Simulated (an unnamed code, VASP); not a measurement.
## TiS2 (2H TiS2 monolayer): VASP beside the unnamed code

One calculation is typed for both programs; each brings its own data sets. How far apart do they land? Of the first pair: The structure shown is the end of the unnamed-code relaxation below.

Main program and level: unnamed code; plane waves, with VASP 6.6.1 beside it; PBE.

**1. Set-up**

The cell holds 3 atoms: 1 Ti and 2 S. Cell: a = 3.346 Å, b = 3.346 Å, c = 16.430 Å, α = 90.0°, β = 90.0°, γ = 120.0°. As first built, before any earlier steps moved the atoms or strained the cell (in the runner's words): own sheet built from covalent radii; start for a relaxation. Vacuum lies along c.

**2. The unnamed code: relaxation, PBE**

The unnamed code runs on its default PAW (the set named soft_2) files.

This run makes the geometry at which the two programs are then compared.

input.yaml reads:

```yaml
crystal:
  lattice:
    - [3.3455903801, 0.0, 0.0]
    - [-1.67279519, 2.8973662598, 0.0]
    - [0.0, 0.0, 16.43]
  atoms:
    - { symbol: Ti, position: [0.0, 0.0, 0.5] }
    - { symbol: S, position: [0.3333333333, 0.6666666667, 0.5917060375] }
    - { symbol: S, position: [0.3333333333, 0.6666666667, 0.4082939625] }
kpoints:
  mp_grid: { grid: [8, 8, 1] }
scf:
  occupations: { method: fermi_dirac, width: 0.05 }
  max_iter: 100
hamiltonian:
  xc: pbe
relax:
  adjacent_minimum: "off"
  f_tol: 0.01
  max_steps: 60
  cell: { fix: [c, alpha, beta] }
```

The run is started by

```console
$ dft run input.yaml --threads 4 --pin off --max-ram 10240MiB --backend cpu --events-out ev --progress --plain --runs-dir out
```

Numbers of over 12 decimals in the logs are rounded to 6 here.

The log of the run:

```text
Engine: dft, aarch64-unknown-linux-gnu
Pseudopotentials: kind: paw
Pseudopotential: Ti, paw, valence charge 12, recommended cutoff 420 eV (normal), Ti.paw
Pseudopotential: S, paw, valence charge 6, recommended cutoff 420 eV (normal), S.paw
Functional definition: PBE
  parameter kappa = 0.804
  parameter beta = 0.066725
  exchange = pbe_x(kappa = kappa, mu = beta*pi^2/3)
  correlation = pbe_c(beta = beta)
Crystal: 3 atoms, lattice volume = 159.263 Å³
Basis set: ecut = 420 eV, 3127 PW (Γ), exchange–correlation on 48×48×240 points (8 copies of the dense FFT grid, shifted against one another)
Bands: 16, of which v1, the nominal top of the filled ones, is band 12 counted from 1 (11 counted from 0)
Symmetry: 12 space group operations
Space group: P-6m2 (ITA 187), of the structure as read, at distance tolerance 5.4e-5 Å
k-points: 10 of 64 (time reversal used)
Non-local potential: Ti, projectors of the file, l = 0: 3, l = 1: 2, l = 2: 3, l = 3: 1
Non-local potential: S, projectors of the file, l = 0: 2, l = 1: 2, l = 2: 2
PAW form: soft (Blöchl's): semilocal exchange-correlation on the pseudo side does not see the compensation charge
PAW one-centre angular grid: Ti, 590 points (default); XC on 64 Gauss nodes
PAW one-centre angular grid: S, 110 points (default); XC on 64 Gauss nodes
Initial density: superposition of atomic densities (neutral atoms: chi_scale 0, normalization atom), corrected by the library's trained network
Initial wavefunctions: pseudopotential atomic-orbital guess
Functional: x = pbe(κ = 0.804, μ = 0.219515), c = pbe(β = 0.066725)
SCF iter   1: F=—  HF=-4307.257295 eV  |F-HF|=—  |Δ(HF+E_count)|=         —  Δρ=3.95e-3  dr2=4.99e-2  ethr=1.77e-3  ⟨swp⟩=8.1  Hψ=1032  notcnv=0
preconditioner: auto → none  [insulator: Δε(μ)=0.821 eV  Ē_g=6.978 eV  σ=0.050 eV  W_gap=1.00  n_scr=10 (ndim 8)  ℏωp=11.8 eV  f_vac=0.602  D(μ)=0.00/eV (n_scr^D=0)  ε∞_Penn≈3.8]
SCF iter   2: F=—  HF=-4307.298255 eV  |F-HF|=—  |Δ(HF+E_count)|=   4.10e-2  Δρ=1.02e-2  dr2=3.86e-1  ethr=2.08e-4  ⟨swp⟩=3.0  Hψ=372  notcnv=0  recentre
SCF iter   3: F=—  HF=-4307.256253 eV  |F-HF|=—  |Δ(HF+E_count)|=   4.20e-2  Δρ=2.58e-3  dr2=1.39e-2  ethr=2.08e-4  ⟨swp⟩=2.9  Hψ=288  notcnv=0
SCF iter   4: F=—  HF=-4307.256655 eV  |F-HF|=—  |Δ(HF+E_count)|=   4.03e-4  Δρ=1.15e-3  dr2=1.02e-3  ethr=5.80e-5  ⟨swp⟩=1.9  Hψ=177  notcnv=0
SCF iter   5: F=—  HF=-4307.257478 eV  |F-HF|=—  |Δ(HF+E_count)|=   8.23e-4  Δρ=2.05e-4  dr2=3.93e-5  ethr=4.24e-6  ⟨swp⟩=2.3  Hψ=254  notcnv=0
SCF iter   6: F=—  HF=-4307.257475 eV  |F-HF|=—  |Δ(HF+E_count)|=   2.68e-6  Δρ=7.25e-5  dr2=7.91e-6  ethr=1.64e-7  ⟨swp⟩=2.0  Hψ=251  notcnv=0
SCF iter   7: F=—  HF=-4307.257476 eV  |F-HF|=—  |Δ(HF+E_count)|=   1.15e-6  Δρ=1.66e-5  dr2=3.52e-7  ethr=3.29e-8  ⟨swp⟩=2.9  Hψ=268  notcnv=0
SCF iter   8: F=-4307.257476 eV  HF=-4307.257476 eV  |F-HF|=1.43e-8  |Δ(HF+E_count)|=   5.52e-8  Δρ=1.83e-6  dr2=2.79e-9  ethr=4.17e-10  ⟨swp⟩=5.2  Hψ=631  notcnv=0
SCF 1 converged in 8 iterations: F = -4307.257476 eV  dr2 = 2.79e-9
  greatest PAW one-centre occupation: 0.999 electrons in one spin orbital (limit 2), on the Ti atom at site 0 (counted from 0), in its partial waves of l = 0
relax step   1: F+E_penalty+E_count = -4307.25747644 eV  Δ(F+E_penalty+E_count) = +0.000e0 eV  max|allowed force component| = 5.248e-3 eV/Å  Δτ_max = 0.0000 Å  P = -0.019 GPa  Ω = 159.263 Å³  fix = [c, alpha, beta]  reactions: c +0.016 GPa  (8 SCF iters, dr2 threshold 1.00e-7 eV, accepted)
Initial density: handed on by an earlier stage of this run
Initial wavefunctions: pseudopotential atomic-orbital guess (no wavefunctions were taken with the density)
iter 1 solved again at ethr=1.05e-6 eV; its pass at ethr=3.10e-3 eV (dr2=2.53e-4 eV) is discarded
SCF iter   1: F=—  HF=-4307.257511 eV  |F-HF|=—  |Δ(HF+E_count)|=         —  Δρ=2.54e-6  dr2=6.91e-9  ethr=1.05e-6  ⟨swp⟩=3.5  Hψ=1477  notcnv=0
eigensolver tolerance schedule: the retry pair's looser diagonalisation over-reported the residual by 36611.64 of it (diagonalisation noise at an unbounded share of the residual, at the tolerance the schedule requests for it); recorded, not acted on — ethr = c·dr2/N_el stays at c = 1.0e-1
preconditioner: auto → none  [insulator: Δε(μ)=0.743 eV  Ē_g=6.931 eV  σ=0.050 eV  W_gap=1.00  n_scr=10 (ndim 8)  ℏωp=11.8 eV  f_vac=0.602  D(μ)=0.01/eV (n_scr^D=0)  ε∞_Penn≈3.9]
SCF iter   2: F=—  HF=-4307.257476 eV  |F-HF|=—  |Δ(HF+E_count)|=   3.48e-5  Δρ=1.56e-6  dr2=5.23e-9  ethr=2.88e-11  ⟨swp⟩=4.2  Hψ=474  notcnv=0
SCF iter   3: F=—  HF=-4307.257476 eV  |F-HF|=—  |Δ(HF+E_count)|=   2.81e-9  Δρ=1.76e-6  dr2=1.05e-8  ethr=2.18e-11  ⟨swp⟩=2.2  Hψ=232  notcnv=0
SCF iter   4: F=—  HF=-4307.257476 eV  |F-HF|=—  |Δ(HF+E_count)|=  1.92e-10  Δρ=6.33e-7  dr2=4.66e-10  ethr=2.18e-11  ⟨swp⟩=2.0  Hψ=175  notcnv=0
SCF iter   5: F=-4307.257476 eV  HF=-4307.257476 eV  |F-HF|=2.08e-10  |Δ(HF+E_count)|=   2.33e-9  Δρ=1.24e-7  dr2=1.89e-11  ethr=1.00e-12  ⟨swp⟩=6.0  Hψ=933  notcnv=0
SCF 2 converged in 5 iterations: F = -4307.257476 eV  dr2 = 1.89e-11
relax step   2: F+E_penalty+E_count = -4307.25747644 eV  Δ(F+E_penalty+E_count) = -6.012e-10 eV  max|allowed force component| = 5.249e-3 eV/Å  Δτ_max = 0.0000 Å  P = -0.019 GPa  Ω = 159.263 Å³  fix = [c, alpha, beta]  reactions: c +0.016 GPa  stress off target by 3.65e-2 GPa on what of the cell is left free  SCF on the basis re-selected at this cell (its energy is not comparable with the rows above)  (5 SCF iters)
basis re-selected at this cell: Δ(F+E_penalty+E_count) = -6.012e-10 eV, ΔP = -0.000 GPa vs the last step (what re-selecting the basis moved, of the pressure what is left beyond the Pulay correction that the steps carried, after the strain that the cell walked since its last selection, with what the two solves' SCF thresholds leave and, on support functions, any second-order correction that the steps lacked; it is no  [...]
SCF converged after 5 iterations
Free energy (F): -4307.257476 eV
Harris-Foulkes:  -4307.257476 eV  (|F-HF|=2.08e-10)
Internal energy: -4307.257334 eV  (E = F + TS)
E sigma→0 (E₀):  -4307.257405 eV
Entropy (-TS):   -0.000143 eV (-0.048 meV/atom)
Fermi energy:    -1.428763 eV
--- Per-component energies (eV) ---
  E_band       = -422.999105
  E_kinetic    = 485.178638
  E_local      = -9483.223000  (includes V_loc(G=0)·N_el)
  E_nonlocal   = 63.415624
  E_hartree    = 4493.960554
  E_xc         = -292.051427
  E_vxc        = -297.227641  (∫ρ·V_xc dr)
  E_paw        = -2247.133453  (= ΣΔE_a)
  E_vpaw       = -179.063688  (= ΣTr[D̂ρ^β])
  E_aug_tail   = 0.000131  (compensation charges beyond the density's cutoff)
  E_ewald      = 2672.595600
  E_smearing   = -0.000143  (= −TS)
  E_closure    = -0.000000  (closes the sum)
  Σ components = -4307.257476   (vs F -4307.257476, Δ=0.00e0)
--- Forces (eV/Å), atoms counted from 1 ---
  atom   1  Ti     0.00000000    -0.00000000     0.00000000
  atom   2  S     -0.00000000    -0.00000000     0.00524941
  atom   3  S     -0.00000000    -0.00000000    -0.00524941
  max |Σ_I F_I| component: 1.20e-16 eV/Å
--- Stress (GPa, compression-positive) ---
       -0.036538      -0.000000       0.000000
        0.000000      -0.036538      -0.000000
        0.000000      -0.000000       0.015989
  P = ⅓ Tr σ = -0.0190 GPa (-0.190 kbar)
--- Relaxed structure (1 steps of the walk, 1 accepted, 1 SCFs on fresh bases) ---
  F+E_penalty+E_count = -4307.25747644 eV   max|allowed force component| = 5.249e-3 eV/Å   (the final SCF, on the basis selected at the relaxed cell)
  cell:  # Å, volume = 159.2626 Å³
    - [3.345590, -2.886751424663092e-11, 0.0]
    - [-1.672795, 2.897366, 0.0]
    - [0.0, 0.0, 16.43]
  atoms:
    - { symbol: Ti, position: [0.0, -2.8783559898885975e-17, 0.5] }
    - { symbol: S, position: [0.333333, 0.666667, 0.5917060375] }
    - { symbol: S, position: [0.333333, 0.666667, 0.4082939625] }
```

Wall time 1.1 s (4 threads of Arm Neoverse V2, shared host); peak memory 0.38 GiB.

Reading the cycles: dr2 is the Hartree energy of the density residual (eV), the measure of convergence; HF is the Harris–Foulkes estimate of the energy, which meets the free energy F at convergence.

**3. VASP: single point, PBE, cell relaxed in part, pair 1**

The same cell, functional, mesh and smearing now go to VASP, with its own data sets.

Lines of VASP's logs that name or quote its potential files are left out.

INCAR reads:

```
SYSTEM = TiS2
PREC = Accurate
ENCUT = 500
EDIFF = 1E-06
NELM = 120
ISMEAR = -1
SIGMA = 0.05
LREAL = .FALSE.
ALGO = Normal
GGA = PE
NBANDS = 18
LASPH = .TRUE.
LORBIT = 11
LWAVE = .FALSE.
LCHARG = .FALSE.
ISIF = 2
GGA_COMPAT = .FALSE.
EFERMI = MIDGAP
```

POSCAR reads:

```
TiS2
1.0
    3.3455903801      0.0000000000      0.0000000000
   -1.6727951900      2.8973662598      0.0000000000
    0.0000000000      0.0000000000     16.4300000000
Ti S
1 2
Direct
    0.0000000000      0.0000000000      0.5000000000
    0.3333333333      0.6666666667      0.5917060375
    0.3333333333      0.6666666667      0.4082939625
```

KPOINTS reads:

```
Automatic mesh
0
Gamma
8 8 1
0 0 0
```

Potentials, in the order of the species: Ti_sv and S (PBE family, release 64).

The run is started by

```console
$ mpirun -np 1 vasp_std
```

The log of the run:

```text
[banner, memory and clock lines left out]
running    1 mpi-ranks, on    1 nodes
 distrk:  each k-point on    1 cores,    1 groups
 distr:  one band on    1 cores,    1 groups

 POSCAR found type information on POSCAR TiS
 POSCAR found :  2 types and       3 ions
 LDA part: xc-table for (Slater+PW92), standard interpolation
 POSCAR, INCAR and KPOINTS ok, starting setup
 FFT: planning ... GRIDC
 FFT: planning ... GRID_SOFT
 FFT: planning ... GRID
 WAVECAR not read
 entering main loop
       N       E                     dE             d eps       ncg     rms          rms(c)
DAV:   1     0.177818771268E+03    0.17782E+03   -0.11296E+04   424   0.109E+03
DAV:   2     0.230401780739E+01   -0.17551E+03   -0.17106E+03   440   0.277E+02
DAV:   3    -0.219909802821E+02   -0.24295E+02   -0.23705E+02   618   0.918E+01
DAV:   4    -0.231739632270E+02   -0.11830E+01   -0.11804E+01   478   0.187E+01
DAV:   5    -0.232720697006E+02   -0.98106E-01   -0.98082E-01   574   0.418E+00    0.144E+01
DAV:   6    -0.212397112485E+02    0.20324E+01   -0.33334E+01   494   0.470E+01    0.147E+01
DAV:   7    -0.201901439601E+02    0.10496E+01   -0.32000E+01   484   0.396E+01    0.699E+00
DAV:   8    -0.195219914626E+02    0.66815E+00   -0.35591E+00   414   0.164E+01    0.233E+00
DAV:   9    -0.195723863619E+02   -0.50395E-01   -0.20190E-01   522   0.298E+00    0.204E+00
DAV:  10    -0.195235523397E+02    0.48834E-01   -0.24846E-01   462   0.406E+00    0.479E-01
DAV:  11    -0.195263320755E+02   -0.27797E-02   -0.13707E-02   390   0.112E+00    0.434E-01
DAV:  12    -0.195238873989E+02    0.24447E-02   -0.96306E-03   480   0.803E-01    0.909E-02
DAV:  13    -0.195236927046E+02    0.19469E-03   -0.10060E-03   444   0.169E-01    0.634E-02
DAV:  14    -0.195237304546E+02   -0.37750E-04   -0.65550E-05   376   0.586E-02    0.225E-02
DAV:  15    -0.195238094758E+02   -0.79021E-04   -0.65639E-05   412   0.444E-02    0.245E-02
DAV:  16    -0.195238483930E+02   -0.38917E-04   -0.15425E-04   418   0.998E-02    0.248E-02
DAV:  17    -0.195238809583E+02   -0.32565E-04   -0.48159E-05   450   0.568E-02    0.880E-03
DAV:  18    -0.195239147207E+02   -0.33762E-04   -0.43354E-06   362   0.167E-02    0.646E-03
DAV:  19    -0.195239385749E+02   -0.23854E-04   -0.24645E-06   368   0.135E-02    0.242E-03
DAV:  20    -0.195239623991E+02   -0.23824E-04   -0.16689E-06   348   0.635E-03    0.216E-03
DAV:  21    -0.195239679020E+02   -0.55030E-05   -0.38273E-07   300   0.437E-03    0.123E-03
DAV:  22    -0.195239698412E+02   -0.19391E-05   -0.17400E-07   262   0.296E-03    0.456E-04
DAV:  23    -0.195239702260E+02   -0.38481E-06   -0.21259E-08   224   0.114E-03
   1 F= -.19523970E+02 E0= -.19523902E+02  d E =-.136000E-03
```

OUTCAR, selected parts (step 3):

```text
ion  position               nearest neighbor table
   1  0.000  0.000  0.500-   2 2.45   3 2.45   2 2.45   3 2.45   2 2.45   3 2.45
   2  0.333  0.667  0.592-   1 2.45   1 2.45   1 2.45
   3  0.333  0.667  0.408-   1 2.45   1 2.45   1 2.45

  LATTYP: Found a hexagonal cell.
 ALAT       =     3.3455903801
 C/A-ratio  =     4.9109419066

 Subroutine GETGRP returns: Found 12 space group operations
 (whereof 12 operations were pure point group operations)

The static configuration has the point symmetry D_3h.

 Found     10 irreducible k-points:

   k-points           NKPTS =     10   k-points in BZ     NKDIM =     10   number of bands    NBANDS=     18

   dimension x,y,z NGX =    24 NGY =   24 NGZ =  120
   dimension x,y,z NGXF=    48 NGYF=   48 NGZF=  240

   ENCUT  =  500.0 eV  36.75 Ry    6.06 a.u.   6.10  6.10 29.96*2*pi/ulx,y,z

   NELECT =      24.0000    total number of electrons

 k-points in reciprocal lattice and weights: Automatic mesh
   0.00000000  0.00000000  0.00000000       0.016
   0.12500000 -0.00000000  0.00000000       0.094
   0.25000000 -0.00000000  0.00000000       0.094
   0.37500000 -0.00000000  0.00000000       0.094
   0.50000000 -0.00000000  0.00000000       0.047
   0.12500000  0.12500000  0.00000000       0.094
   0.25000000  0.12500000  0.00000000       0.188
   0.37500000  0.12500000  0.00000000       0.188
   0.25000000  0.25000000  0.00000000       0.094
   0.37500000  0.25000000  0.00000000       0.094

 average (electrostatic) potential at core
       1 -83.4492       2 -92.9362       3 -92.9362

 E-fermi :  -2.2753

 k-point     1 :       0.0000    0.0000    0.0000
  band No.  band energies     occupation
    ...
      8      -3.8371      2.00000
      9      -3.8371      2.00000
     10      -3.0659      2.00000
     11      -2.8835      1.99999
     12      -2.8835      1.99999
     13      -0.8430      0.00000
     14       0.5782      0.00000
     15       0.5782      0.00000
     16       0.8150      0.00000
     17       0.8150      0.00000
    ...

 k-point     2 :       0.1250   -0.0000    0.0000
  band No.  band energies     occupation
    ...
      8      -4.3460      2.00000
      9      -3.7319      2.00000
     10      -3.6284      2.00000
     11      -3.1489      2.00000
     12      -2.7120      1.99968
     13      -1.0344      0.00000
     14       0.4283      0.00000
     15       0.5496      0.00000
     16       0.6231      0.00000
     17       0.8306      0.00000
    ...

 k-point     3 :       0.2500   -0.0000    0.0000
  band No.  band energies     occupation
    ...
      8      -5.3676      2.00000
      9      -4.5879      2.00000
     10      -3.6612      2.00000
     11      -3.4801      2.00000
     12      -2.8482      1.99998
     13      -1.5755      0.00000
     14       0.2672      0.00000
     15       0.3947      0.00000
     16       0.6621      0.00000
     17       1.2819      0.00000
    ...

  Total       -0.0636316     -0.0636316     -0.0118460     -0.0000000      0.0000000      0.0000000
  in kB       -0.6401324     -0.6401324     -0.1191708     -0.0000000      0.0000000      0.0000000
  external PRESSURE =      -0.4664785 kB  Pullay stress =       0.0000000 kB

  energy-cutoff  :      500.00
  volume of cell :      159.26
      direct lattice vectors                 reciprocal lattice vectors
     3.345590380  0.000000000  0.000000000     0.298900907  0.172570519  0.000000000
    -1.672795190  2.897366260  0.000000000     0.000000000  0.345141039  0.000000000
     0.000000000  0.000000000 16.430000000     0.000000000  0.000000000  0.060864273

 POSITION                                       TOTAL-FORCE (eV/Angst)
 -----------------------------------------------------------------------------------
      0.00000      0.00000      8.21500         0.000000     -0.000000     -0.000000
     -0.00000      1.93158      9.72173        -0.000000     -0.000000      0.005124
     -0.00000      1.93158      6.70827         0.000000      0.000000     -0.005124
 -----------------------------------------------------------------------------------
    total drift:                                0.000000     -0.000000     -0.000000

  FREE ENERGIE OF THE ION-ELECTRON SYSTEM (eV)
  ---------------------------------------------------
  free  energy   TOTEN  =       -19.5239702260 eV

  energy  without entropy=      -19.5238342259  energy(sigma->0) =      -19.52390223

 total charge
# of ion       s       p       d       tot
------------------------------------------
    1        2.183   6.173   1.837  10.194
    2        1.358   2.358   0.000   3.716
    3        1.358   2.358   0.000   3.716
--------------------------------------------------
tot          4.899  10.890   1.837  17.626

[... 3 further parts left out ...]
```

This run has no spin polarisation, so a moment on Ti, if there is one, isn't seen.

**4. Side by side**

Known differences besides the potentials themselves: the cutoff is 420 eV in the unnamed code and 500 eV in VASP; the unnamed code's pressure holds a Pulay correction, VASP's none. Total energies have different zeros and are not compared.

Compared:

```tsv
quantity	unnamed code	VASP	difference
pressure (GPa)	-0.02	-0.05	+0.03
gap on the k mesh (eV)	0.743	0.748	-0.006
```

A gap on the mesh is an upper bound, since the band edges may lie between its points. Where the cell holds vacuum, a pressure given here is an average over it and none of the material.

**5. The unnamed code: relaxation, PBE**

The two programs are compared at the cell with which this relaxation starts, whose forces are those of its first step.

The structure compared here is the start of the unnamed-code relaxation; VASP solves that cell, so the two are compared at the walk's first step.

input.yaml reads:

```yaml
crystal:
  lattice:
    - [3.3761, 0.0, 0.0]
    - [-1.68805, 2.923788, 0.0]
    - [0.0, 0.0, 16.43]
  atoms:
    - { symbol: Ti, position: [0.0, 0.0, 0.5] }
    - { symbol: S, position: [0.33333333, 0.66666667, 0.60445023] }
    - { symbol: S, position: [0.33333333, 0.66666667, 0.39554977] }
kpoints:
  mp_grid: { grid: [6, 6, 1] }
scf:
  occupations: { method: fermi_dirac, width: 0.05 }
  max_iter: 100
hamiltonian:
  xc: pbe
relax:
  adjacent_minimum: "off"
  f_tol: 0.05
  max_steps: 40
  cell: { fix: [c, alpha, beta] }
```

The run is started by

```console
$ dft run input.yaml --threads 4 --pin off --max-ram 10240MiB --backend cpu --events-out ev --progress --plain --runs-dir out
```

The log of the run:

```text
[...]
Crystal: 3 atoms, lattice volume = 162.181 Å³
Basis set: ecut = 420 eV, 3199 PW (Γ), exchange–correlation on 48×48×240 points (8 copies of the dense FFT grid, shifted against one another)
Bands: 16, of which v1, the nominal top of the filled ones, is band 12 counted from 1 (11 counted from 0)
Symmetry: 12 space group operations
[...]
k-points: 7 of 36 (time reversal used)
[...]
P = ⅓ Tr σ = -0.0079 GPa (-0.079 kbar)
--- Relaxed structure (4 steps of the walk, 4 accepted, 1 SCFs on fresh bases) ---
[...]
cell:  # Å, volume = 159.2626 Å³
    - [3.345590, 0.0, 0.0]
    - [-1.672795, 2.897366, 0.0]
    - [0.0, 0.0, 16.43]
  atoms:
    - { symbol: Ti, position: [3.7007434429898756e-17, 3.289549685743081e-17, 0.5] }
    - { symbol: S, position: [0.333333, 0.666667, 0.591706] }
    - { symbol: S, position: [0.333333, 0.666667, 0.408294] }
[key lines of the parts left out:]
SCF converged after 6 iterations
Free energy (F): -4307.255500 eV
Fermi energy:    -1.432309 eV
```

Elapsed: 2.2 s, on 4 threads of Arm Neoverse V2, shared host; peak memory 0.39 GiB.

(Continued in part 2 of 2.)

[Lines on the potential files, build, host, timing and source positions are cut from VASP's logs without a mark.]

[Logs are printed without paths, hosts, clocks, repeated set-up lines and the standing remarks that a program may print on its own settings, such as how far it seeks lower states.]

[Hosts, paths, dates, database ids (printed as entryN), source tags and the programs' standing remarks are cut or masked in the printed files.]

[VASP runs that did not converge can be left out without a line of their own.]
